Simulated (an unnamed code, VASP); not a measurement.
# Two plane-wave programs on LiLu

File INCAR:

```
SYSTEM = LiLu
PREC     = Accurate       ! precision mode
ENCUT    = 600            ! plane-wave cutoff, eV
EDIFF    = 1E-6           ! SCF threshold, eV
ISMEAR   = 0              ! smearing method
SIGMA    = 0.1            ! smearing width, eV
LREAL    = .False.        ! projectors in reciprocal space
LASPH    = .True.         ! aspherical terms in the spheres
NELM     = 100            ! most SCF steps
ALGO     = Normal         ! electronic algorithm
ISIF     = 3              ! what is computed and relaxed
LWAVE    = .False.        ! write WAVECAR
LCHARG   = .False.        ! write CHGCAR
GGA      = PE             ! functional
IBRION   = 2              ! ionic algorithm
NSW      = 90             ! ionic steps
EDIFFG   = -0.04          ! ionic threshold
```

File KPOINTS:

```
regular mesh
0
Gamma
  6 6 6
  0 0 0
```

Contents of POSCAR:

```
LiLu
1.0
    0.0000000000      2.5896617700      2.5896617700
    2.5896617700      0.0000000000      2.5896617700
    2.5896617700      2.5896617700      0.0000000000
Li Lu
1 1
Direct
    0.5000000000      0.5000000000      0.5000000000
    0.0000000000      0.0000000000      0.0000000000
```

Input for the unnamed code:

```yaml
crystal:
  lattice:
    - [0.0, 2.58966177, 2.58966177]
    - [2.58966177, 0.0, 2.58966177]
    - [2.58966177, 2.58966177, 0.0]
  atoms:
    - { symbol: Li, position: [0.5, 0.5, 0.5] }
    - { symbol: Lu, position: [0.0, 0.0, 0.0] }
basis:
  ecutwfc: 420
kpoints:
  mp_grid: { grid: [6, 6, 6] }
hamiltonian:
  xc: pbe
scf:
  occupations: { method: gaussian, width: 0.1 }
  lower_state_search: "off"
output:
  forces: true
  stress: true
  eigenvalues: true
relax:
  adjacent_minimum: "off"
  f_tol: 0.04
  max_steps: 70
  cell: { stress_tol: 0.4 }
```

Alike in both runs: task relaxation of cell and atoms; functional PBE; k mesh 6 × 6 × 6; occupations gaussian, width 0.1 eV; no spin polarisation.

```csv
,VASP,unnamed code
version,VASP 6.6.1,unnamed code
potentials or method,"VASP PAW PBE potentials, release 64 (Li_sv, Lu)","scalar-relativistic, plane waves, PAW"
plane-wave cutoff (eV),600,420
valence electrons in the cell,28,28
```

```csv
,VASP,unnamed code,unnamed code less VASP
"gap on the k mesh at the Fermi level, each at its own relaxed structure (eV)",none,none,-
relaxed volume (Å³/atom),25.17,25.49,+0.319
relaxed cell length with the largest relative difference (Å),4.144,4.162,+0.0175
energy change over the relaxation (meV/atom),-441,-443,-2.5
```

A gap of «none» marks a metal or a gap that the smearing closes.

Caveats: the cutoff is under 1.25 times the usual one of these potentials, so pressure, stress and relaxed cells hold a basis-set (Pulay) error (VASP); the volume moved by over 15 % (VASP). Spin-orbit coupling is left out, which matters for the levels of Lu.

Run times:

- unnamed code: 6.7 s of wall time on 1 thread of an Intel Xeon Platinum 8488C (Sapphire Rapids), started by `dft run input.yaml --threads 1 --pin off --max-ram 2048MiB --backend cpu --events-out ev --progress --plain --runs-dir out`.

Each time is that of a single run on a host shared with other jobs, which can slow it. The unnamed code's time covers its whole relaxation, of 5 steps. The unnamed code was a development build. These times show the scale of the cost.
